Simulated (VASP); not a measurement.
A convergence study with VASP on BP (zinc blende): one setting is varied, all else stays as given below, so the limit is that of these other settings.

```xyz
2
Lattice="0.0000 2.2700 2.2700 2.2700 0.0000 2.2700 2.2700 2.2700 0.0000" Properties=species:S:1:pos:R:3 pbc="T T T"
B      0.0000     0.0000     0.0000
P      1.1350     1.1350     1.1350
```

Level of theory: PBEsol GGA, VASP's PBE PAW potentials (set 64) (plane waves; VASP). The tightest run used: 700 eV cut-off, 19×19×19 Γ-centred mesh, tetrahedra with Blöchl corrections, potentials B P.

Gaps are read on the run's mesh, which can miss a band edge.

| setting | E (eV/atom) | pressure (GPa) | gap on the mesh (eV) | irreducible k-points |
|---|---|---|---|---|
| 3×3×3 mesh | -6.5155 | 1.56 | 1.220 | 4 |
| 4×4×4 mesh | -6.7481 | -0.94 | 1.202 | 8 |
| 5×5×5 mesh | -6.8096 | -1.67 | 1.124 | 10 |
| 6×6×6 mesh | -6.8281 | -1.91 | 1.225 | 16 |

Q: These are the cheaper rows. Estimate the results at 19×19×19 mesh, and how far the last row shown lies from them.

A: 
```
quantity              tightest run  last row shown is off by
--------------------  ------------  ------------------------
E (eV/atom)                -6.8373                    0.0092
pressure (GPa)               -2.05                      0.14
gap on the mesh (eV)         1.129                     0.096
```

The compound is BP in the zinc blende structure. The cell was not relaxed at this level.
